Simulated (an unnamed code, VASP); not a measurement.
# W16O in two plane-wave programs, part 2 of 2

Aim: how closely do two programs agree when they are given the same cell, functional and k mesh? Of the first pair: The structure shown is the start of the unnamed-code relaxation below; VASP solves that cell, so the two are compared at the walk's first step.

VASP 6.6.1 and the unnamed code.

So far: The starting structure; the unnamed code: relaxation, PBE; VASP: single point, PBE, start cell, pair 1.

## (3) VASP: single point, PBE, start cell, pair 1 (continued)

Level of this step: PBE, no spin polarisation; plane waves and PAW (W, O) (VASP).

Numbers of over 12 decimals in the logs are rounded to 6 here.

From OUTCAR (step 3):

```text
ion  position               nearest neighbor table
   1  0.750  0.500  0.327-   3 2.76   4 2.76   4 2.76   3 2.76   7 2.76   8 2.76   2 3.18   2 3.18
                             6 3.18   5 3.18
   2  0.250  0.500  0.327-   3 2.76   4 2.76   4 2.76   3 2.76   7 2.76   8 2.76   1 3.18   1 3.18
                             5 3.18   6 3.18
   3  0.750  0.000  0.327-   1 2.76   2 2.76   2 2.76   1 2.76   6 2.76   5 2.76   4 3.18   4 3.18
                             7 3.18   8 3.18
   4  0.250  0.000  0.327-   1 2.76   2 2.76   2 2.76   1 2.76   5 2.76   6 2.76   3 3.18   3 3.18
                             8 3.18   7 3.18
   5  0.000  0.000  0.424-  12 2.76  11 2.76   8 2.76   7 2.76   7 2.76   8 2.76   4 2.76   3 2.76
                            10 3.18   9 3.18   6 3.18   6 3.18   2 3.18   1 3.18
   6  0.500  0.000  0.424-  12 2.76  11 2.76   8 2.76   7 2.76   7 2.76   8 2.76   4 2.76   3 2.76
                             9 3.18  10 3.18   5 3.18   5 3.18   1 3.18   2 3.18
   7  1.000  0.500  0.424-  10 2.76   9 2.76   6 2.76   5 2.76   5 2.76   6 2.76   2 2.76   1 2.76
                            11 3.18  12 3.18   8 3.18   8 3.18   3 3.18   4 3.18
   8  0.500  0.500  0.424-  10 2.76   9 2.76   5 2.76   6 2.76   6 2.76   5 2.76   2 2.76   1 2.76
                            12 3.18  11 3.18   7 3.18   7 3.18   4 3.18   3 3.18
   9  0.750  0.500  0.522-  15 2.76   7 2.76  16 2.76   8 2.76  11 2.76  12 2.76  12 2.76  11 2.76
                            14 3.18   6 3.18  13 3.18   5 3.18  10 3.18  10 3.18
  10  0.250  0.500  0.522-  15 2.76   7 2.76  16 2.76   8 2.76  11 2.76  12 2.76  12 2.76  11 2.76
                            13 3.18   5 3.18  14 3.18   6 3.18   9 3.18   9 3.18
  11  0.750  0.000  0.522-  14 2.76  13 2.76   6 2.76   5 2.76   9 2.76  10 2.76  10 2.76   9 2.76
                            15 3.18   7 3.18  16 3.18   8 3.18  12 3.18  12 3.18
  12  0.250  0.000  0.522-  13 2.76  14 2.76   5 2.76   6 2.76   9 2.76  10 2.76  10 2.76   9 2.76
                            16 3.18   8 3.18  15 3.18   7 3.18  11 3.18  11 3.18
  13  0.000  0.000  0.619-  17 2.10  12 2.76  11 2.76  16 2.76  15 2.76  15 2.76  16 2.76  10 3.18
                             9 3.18  14 3.18  14 3.18
  14  0.500  0.000  0.619-  17 2.10  12 2.76  11 2.76  16 2.76  15 2.76  15 2.76  16 2.76   9 3.18
                            10 3.18  13 3.18  13 3.18
  15  1.000  0.500  0.619-  17 2.10  10 2.76   9 2.76  14 2.76  13 2.76  13 2.76  14 2.76  11 3.18
                            12 3.18  16 3.18  16 3.18
  16  0.500  0.500  0.619-  10 2.76   9 2.76  13 2.76  14 2.76  14 2.76  13 2.76  12 3.18  11 3.18
                            15 3.18  15 3.18
  17  0.187  0.125  0.673-  13 2.10  14 2.10  15 2.10

  LATTYP: Found a base centered orthorhombic cell.
 ALAT       =     6.3687169402
 B/A-ratio  =     1.4142145110
 C/A-ratio  =     3.6220899054

 Subroutine GETGRP returns: Found  2 space group operations
 (whereof  1 operations were pure point group operations)

The static configuration has the point symmetry C_1 .
 The point group associated with its full space group is C_1h.

 Found     13 irreducible k-points:

   k-points           NKPTS =     13   k-points in BZ     NKDIM =     13   number of bands    NBANDS=     68

   dimension x,y,z NGX =    48 NGY =   42 NGZ =  180
   dimension x,y,z NGXF=    96 NGYF=   84 NGZF=  360

   ENCUT  =  520.0 eV  38.22 Ry    6.18 a.u.  11.84 10.26 42.89*2*pi/ulx,y,z

   NELECT =     102.0000    total number of electrons

 k-points in reciprocal lattice and weights: Automatic mesh
   0.00000000  0.00000000  0.00000000       0.028
   0.16666667 -0.00000000  0.00000000       0.111
   0.33333333 -0.00000000  0.00000000       0.111
   0.50000000 -0.00000000  0.00000000       0.056
   0.00000000  0.16666667  0.00000000       0.056
   0.33333333  0.16666667  0.00000000       0.056
   0.50000000  0.16666667  0.00000000       0.111
  -0.33333333  0.16666667  0.00000000       0.111
  -0.16666667  0.16666667  0.00000000       0.111
   0.00000000  0.33333333  0.00000000       0.056
  -0.33333333  0.33333333  0.00000000       0.056
  -0.16666667  0.33333333  0.00000000       0.111
   0.00000000  0.50000000  0.00000000       0.028

 dipolmoment           0.000000      0.000000     -0.015019 electrons x Angstroem

 average (electrostatic) potential at core
       1 -45.5544       2 -45.5544       3 -45.5918       4 -45.5692       5 -45.6507
       6 -45.6507       7 -45.6692       8 -45.6656       9 -45.6552      10 -45.6552
      11 -45.6503      12 -45.6990      13 -45.9062      14 -45.9062      15 -45.7486
      16 -45.6174      17 -76.6185

 E-fermi :   0.1782

 k-point     1 :       0.0000    0.0000    0.0000
  band No.  band energies     occupation
    ...
     42      -1.0482      2.00000
     43      -0.8283      2.00000
     44      -0.8159      2.00000
     45      -0.5040      2.00000
     46      -0.0025      2.07079
     47       0.5439     -0.00305
     48       0.7545     -0.00000
     49       0.7864     -0.00000
     50       0.8621     -0.00000
     51       0.8667     -0.00000
    ...

 k-point     2 :       0.1667   -0.0000    0.0000
  band No.  band energies     occupation
    ...
     43      -1.0850      2.00000
     44      -0.8623      2.00000
     45      -0.5221      2.00000
     46      -0.0812      2.03456
     47       0.1060      1.71939
     48       0.2434      0.33636
     49       0.2935      0.03693
     50       0.4086     -0.05210
     51       0.4334     -0.03701
     52       0.6963     -0.00001
    ...

 k-point     3 :       0.3333   -0.0000    0.0000
  band No.  band energies     occupation
    ...
     47      -0.7140      2.00000
     48      -0.6492      2.00000
     49      -0.2915      2.00009
     50      -0.0421      2.05801
     51       0.2077      0.67511
     52       0.3717     -0.06973
     53       0.4327     -0.03742
     54       0.6908     -0.00002
     55       0.8441     -0.00000
     56       1.1797     -0.00000
    ...

  Total      -29.0539022    -21.9923656    -15.9781799      0.0000000     -1.1626747      0.0000000
  in kB      -70.3581954    -53.2576707    -38.6934567      0.0000000     -2.8155837      0.0000000
  external PRESSURE =     -54.1031076 kB  Pullay stress =       0.0000000 kB

  energy-cutoff  :      520.00
  volume of cell :      661.61
      direct lattice vectors                 reciprocal lattice vectors
     6.368716940  0.000000000  0.000000000     0.157017498 -0.111028063  0.000000000
     3.184358470  4.503365957  0.000000000     0.000000000  0.222056126  0.000000000
     0.000000000  0.000000000 23.068065339     0.000000000  0.000000000  0.043349973

 POSITION                                       TOTAL-FORCE (eV/Angst)
 -----------------------------------------------------------------------------------
      6.36872      2.25168      7.53396        -0.014043      0.054223      0.864181
      3.18436      2.25168      7.53396         0.014043      0.054223      0.864181
      4.77654      0.00000      7.53396         0.000000     -0.019598      0.832356
      1.59218      0.00000      7.53396         0.000000     -0.026302      0.703778
      0.00000      0.00000      9.78566        -0.081692      0.052496     -0.587900
      3.18436      0.00000      9.78566         0.081692      0.052496     -0.587900
      7.96090      2.25168      9.78566        -0.000000     -0.087907     -0.708633
      4.77654      2.25168      9.78566         0.000000      0.084702     -0.824049
      6.36872      2.25168     12.03733         0.007189      0.093602      0.868376
      3.18436      2.25168     12.03733        -0.007189      0.093602      0.868376
      4.77654      0.00000     12.03733         0.000000     -0.044724      0.110794
      1.59218      0.00000     12.03733         0.000000      0.038624      0.478244
      0.00000      0.00000     14.28901        -0.370499     -0.110523     -0.133753
      3.18436      0.00000     14.28901         0.370499     -0.110523     -0.133753
      7.96090      2.25168     14.28901         0.000000      0.682182     -0.579231
      4.77654      2.25168     14.28901         0.000000     -0.907946     -1.455883
      1.59218      0.56292     15.53410         0.000000      0.101373     -0.579187
 -----------------------------------------------------------------------------------
    total drift:                               -0.000001     -0.000288     -0.000565

  FREE ENERGIE OF THE ION-ELECTRON SYSTEM (eV)
  ---------------------------------------------------
  free  energy   TOTEN  =      -205.2676040132 eV

  energy  without entropy=     -205.2609141844  energy(sigma->0) =     -205.26537407

 vacuum level on the upper side and lower side of the slab         5.057         5.152

 total charge
# of ion       s       p       d       tot
------------------------------------------
    1        0.665   0.515   3.999   5.178
    2        0.665   0.515   3.999   5.178
    3        0.666   0.518   3.990   5.173
    4        0.665   0.518   3.994   5.177
    5        0.666   0.682   4.134   5.481
    6        0.666   0.682   4.134   5.481
    7        0.665   0.680   4.133   5.478
    8        0.666   0.681   4.131   5.478
    9        0.663   0.680   4.138   5.481
   10        0.663   0.680   4.138   5.481
   11        0.670   0.685   4.134   5.488
   12        0.665   0.689   4.132   5.487
   13        0.650   0.598   4.045   5.293
   14        0.650   0.598   4.045   5.293
   15        0.641   0.597   4.063   5.301
   16        0.662   0.499   4.033   5.194
   17        1.578   3.376   0.000   4.954
--------------------------------------------------
tot         12.165  13.192  65.241  90.598

[... 3 further parts left out ...]
```

This run has no spin polarisation, so a moment on W, if there is one, isn't seen. The data set W keeps the semicore shell frozen, which is cheaper and a little less accurate.

## (4) Differences

Known differences besides the potentials themselves: the unnamed code cuts the interaction across the vacuum, VASP repeats the sheet with a dipole correction (LDIPOL); the data sets hold 230 valence electrons in the unnamed code (on its PAW soft_1 files) and 102 in VASP; the cutoff is 420 eV in the unnamed code and 520 eV in VASP. Total energies have different zeros and are not compared.

Forces on 9 of the 17 atoms, those with the largest forces and the largest differences (eV/Å; atoms numbered as in POSCAR):

| atom | unnamed code x, y, z | VASP x, y, z |
| --- | --- | --- |
| W1 | -0.014, 0.054, 0.695 | -0.014, 0.054, 0.864 |
| W2 | 0.014, 0.054, 0.695 | 0.014, 0.054, 0.864 |
| W3 | 0.000, -0.021, 0.663 | 0.000, -0.020, 0.832 |
| W9 | 0.006, 0.092, 0.845 | 0.007, 0.094, 0.868 |
| W10 | -0.006, 0.092, 0.845 | -0.007, 0.094, 0.868 |
| W13 | -0.333, -0.088, 0.051 | -0.370, -0.111, -0.134 |
| W14 | 0.333, -0.088, 0.051 | 0.370, -0.111, -0.134 |
| W15 | 0.000, 0.625, -0.401 | 0.000, 0.682, -0.579 |
| W16 | 0.000, -0.900, -1.288 | 0.000, -0.908, -1.456 |

The forces differ by 71 meV/Å r.m.s., which is 15.4 % of the r.m.s. force of 0.460 eV/Å (both taken over all components). Where the cell holds vacuum, a pressure given here is an average over it and none of the material.

## (5) Further runs

Further runs change the set-up of one program: the unnamed code's method, potentials or start, or VASP's data sets, cutoff or form of LDA. The table gives that difference for each run.

```csv
run,r.m.s. force difference (meV/Å)
as above,71
VASP with the data sets W_sv and O,30
```

## (6) the unnamed code: relaxation, PBE

This run makes the geometry at which the two programs are then compared.

The structure compared here is the end of the unnamed-code relaxation.

This is the run of step 2 again, met here at its other cell.

## (7) VASP: single point, PBE, relaxed atoms in a fixed cell, pair 2

The same cell, functional, mesh and smearing now go to VASP, with its own data sets.

Input file INCAR:

```
SYSTEM = W16O
PREC = Accurate
ENCUT = 520
EDIFF = 1E-06
NELM = 120
ISMEAR = 1
SIGMA = 0.15
LREAL = .FALSE.
ALGO = Normal
GGA = PE
NBANDS = 68
LASPH = .TRUE.
LORBIT = 11
LWAVE = .FALSE.
LCHARG = .FALSE.
ISIF = 2
LDIPOL = .TRUE.
IDIPOL = 3
DIPOL = 0.5 0.5 0.281
LVHAR = .TRUE.
GGA_COMPAT = .FALSE.
NELMDL = -8
KPAR = 4
```

Input file POSCAR:

```
W16O
1.0
    6.3687169402      0.0000000000      0.0000000000
    3.1843584701      4.5033659568      0.0000000000
    0.0000000000      0.0000000000     39.8002869361
W O
16 1
Direct
    0.7500000000      0.5000000000      0.1892941362
    0.2500000000      0.5000000000      0.1892941362
    0.7500000000      0.0000000000      0.1892941362
    0.2500000000      0.0000000000      0.1892941362
    0.0000000000      0.0000000000      0.2458690280
    0.5000000000      0.0000000000      0.2458690280
    0.0000000000      0.5000000000      0.2458690280
    0.5000000000      0.5000000000      0.2458690280
    0.7516939321      0.4985918540      0.3029146264
    0.2497142139      0.4985918540      0.3029146264
    0.7519987962      0.9960024076      0.3017530013
    0.2507502332      0.9984995335      0.3026521249
    0.0011055739      0.9961062405      0.3588715031
    0.5027881856      0.9961062405      0.3588715031
    0.9938161924      0.5123676152      0.3578158889
    0.5142446297      0.4715107406      0.3558522035
    0.1891534532      0.1216930936      0.3879212404
```

Input file KPOINTS:

```
Automatic mesh
0
Gamma
6 6 1
0 0 0
```

Potentials, in the order of the species: W and O (PBE family, release 64).

Command:

```console
$ mpirun -np 4 vasp_std
```

What it wrote:

```text
[banner, memory and clock lines left out]
running    4 mpi-ranks, on    1 nodes
[...]
[... a notice as in an earlier step ...]

 LDA part: xc-table for (Slater+PW92), standard interpolation
 POSCAR, INCAR and KPOINTS ok, starting setup
[...]
entering main loop
       N       E                     dE             d eps       ncg     rms          rms(c)
DAV:   1     0.648335387547E+03    0.64834E+03   -0.33918E+04  1768   0.112E+03
DAV:   2    -0.103311888208E+03   -0.75165E+03   -0.71471E+03  2736   0.227E+02
DAV:   3    -0.212761004537E+03   -0.10945E+03   -0.10650E+03  2040   0.917E+01
DAV:   4    -0.219231159506E+03   -0.64702E+01   -0.63311E+01  2588   0.220E+01
[...]
DAV:  39    -0.205539133232E+03   -0.18734E-05   -0.78707E-08  1168   0.853E-04    0.191E-03
DAV:  40    -0.205539134592E+03   -0.13601E-05   -0.66002E-08  1152   0.932E-04    0.145E-03
DAV:  41    -0.205539135448E+03   -0.85574E-06   -0.36348E-08  1136   0.665E-04
   1 F= -.20553914E+03 E0= -.20553833E+03  d E =-.241966E-02
```

From OUTCAR (step 7):

```text
  Total      -26.6149939    -18.7831383    -10.2759677      0.0000000     -0.0490668      0.0000000
  in kB      -37.3561029    -26.3635170    -14.4230770      0.0000000     -0.0688689      0.0000000
  external PRESSURE =     -26.0475656 kB  Pullay stress =       0.0000000 kB

 POSITION                                       TOTAL-FORCE (eV/Angst)
 -----------------------------------------------------------------------------------
      6.36872      2.25168      7.53396         0.002602      0.027576      0.846118
      3.18436      2.25168      7.53396        -0.002602      0.027576      0.846118
      4.77654      0.00000      7.53396         0.000000      0.017979      0.844107
      1.59218      0.00000      7.53396         0.000000     -0.029597      0.662983
      0.00000      0.00000      9.78566        -0.069529      0.014847     -0.557802
      3.18436      0.00000      9.78566         0.069529      0.014847     -0.557802
      1.59218      2.25168      9.78566         0.000000     -0.156916     -0.738857
      4.77654      2.25168      9.78566         0.000000      0.083617     -0.775184
      6.37502      2.24534     12.05609        -0.008434      0.005855      0.089139
      3.17805      2.24534     12.05609         0.008434      0.005855      0.089139
      7.96090      4.48536     12.00986         0.000000     -0.022410      0.005036
      4.77654      4.49661     12.04564         0.000000      0.006890      0.023494
      3.17900      4.48583     14.28319        -0.139705     -0.012716     -0.204827
      6.37407      4.48583     14.28319         0.139705     -0.012716     -0.204827
[...]
-----------------------------------------------------------------------------------
    total drift:                                0.000003     -0.000184     -0.000501

  FREE ENERGIE OF THE ION-ELECTRON SYSTEM (eV)
  ---------------------------------------------------
  free  energy   TOTEN  =      -205.5391354477 eV

  energy  without entropy=     -205.5367157905  energy(sigma->0) =     -205.53832890

[... 1 part as in an earlier step ...]

[... 2 further parts left out ...]
[key lines of the parts left out:]
E-fermi :  -1.9320
```

The run ends at a pressure of -2.60 GPa, with forces up to 0.85 eV/Å.

## (8) Comparison

What differs besides the data sets and the points named for the pairs above, as far as they apply: the data sets hold 230 valence electrons in the unnamed code (on its PAW soft_1 files) and 102 in VASP. Total energies have different zeros and are not compared.

Forces on 10 of the 17 atoms, those with the largest forces and the largest differences (eV/Å; atoms numbered as in POSCAR):

| atom | unnamed code x, y, z | VASP x, y, z |
| --- | --- | --- |
| W1 | 0.004, 0.027, 0.673 | 0.003, 0.028, 0.846 |
| W2 | -0.004, 0.027, 0.673 | -0.003, 0.028, 0.846 |
| W3 | 0.000, 0.018, 0.674 | 0.000, 0.018, 0.844 |
| W4 | 0.000, -0.029, 0.495 | 0.000, -0.030, 0.663 |
| W6 | 0.063, 0.015, -0.540 | 0.070, 0.015, -0.558 |
| W7 | 0.000, -0.156, -0.701 | 0.000, -0.157, -0.739 |
| W8 | 0.000, 0.085, -0.734 | 0.000, 0.084, -0.775 |
| W13 | 0.000, 0.000, 0.000 | -0.140, -0.013, -0.205 |
| W14 | 0.000, 0.000, 0.000 | 0.140, -0.013, -0.205 |
| W16 | 0.000, 0.000, 0.000 | 0.000, -0.130, -0.232 |

The forces differ by 88 meV/Å r.m.s., which is 29.1 % of the r.m.s. force of 0.303 eV/Å (both taken over all components). Where the cell holds vacuum, a pressure given here is an average over it and none of the material.

## (9) What came out

```yaml
r_m_s_force_difference_single_point_pbe_start_cell_pair_1: 15 % of the r.m.s. force
r_m_s_force_difference_single_point_pbe_relaxed_atoms_in_a_fixed_cell_pair_2: 29 % of the r.m.s. force
```

What this shows: The r.m.s. force difference is 29 % of the r.m.s. force (single point, PBE, relaxed atoms in a fixed cell, pair 2), beyond the 3 % picked in this series as the mark of a large difference. The data sets hold unlike numbers of valence electrons (230 in the unnamed code and 102 in VASP), so part of the differences may come from the potentials. Single point, PBE, start cell, pair 1, VASP with the data sets W_sv and O: r.m.s. force difference goes from 71 to 30 meV/Å. What causes the difference of the single point, PBE, relaxed atoms in a fixed cell, pair 2 pair stays open here. Such differences can come from data sets, numerical settings and the points named under the comparisons, not from the functional's error against experiment.

[Lines on the potential files, build, host, timing and source positions are cut from VASP's logs without a mark.]

[Logs are printed without paths, hosts, clocks, repeated set-up lines and the standing remarks that a program may print on its own settings, such as how far it seeks lower states.]

[Hosts, paths, dates, database ids (printed as entryN), source tags and the programs' standing remarks are cut or masked in the printed files.]

[VASP runs that did not converge can be left out without a line of their own.]
